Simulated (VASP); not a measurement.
Energy against volume of MnSb (NiAs type). Computed with PBE GGA, VASP's PBE PAW potentials (set 64) (plane waves; VASP). Settings: 520 eV cut-off, 9×9×6 Γ-centred mesh, first-order Methfessel-Paxton smearing of 0.10 eV, potentials Mn_pv Sb.

Shape and ions are relaxed at each volume.

```csv
V (Å³/atom),E (eV/atom)
19.064,-6.57667
19.672,-6.59048
20.281,-6.59461
20.889,-6.59132
```

Problem. Fit these four points and predict the energy of the run at 21.498 Å³/atom.

Solution. A cubic in V^(−2/3), the third-order Birch-Murnaghan form, passes through the four points with V0 = 20.29 Å³/atom and B0 = 65 GPa, and gives -6.5824 eV/atom there. The run gave -6.5820 eV/atom, +0.5 meV/atom from the fit; all five points give B0 = 66 GPa.

The compound is MnSb in the NiAs type structure. It was relaxed first, which changed the volume by -5 %.
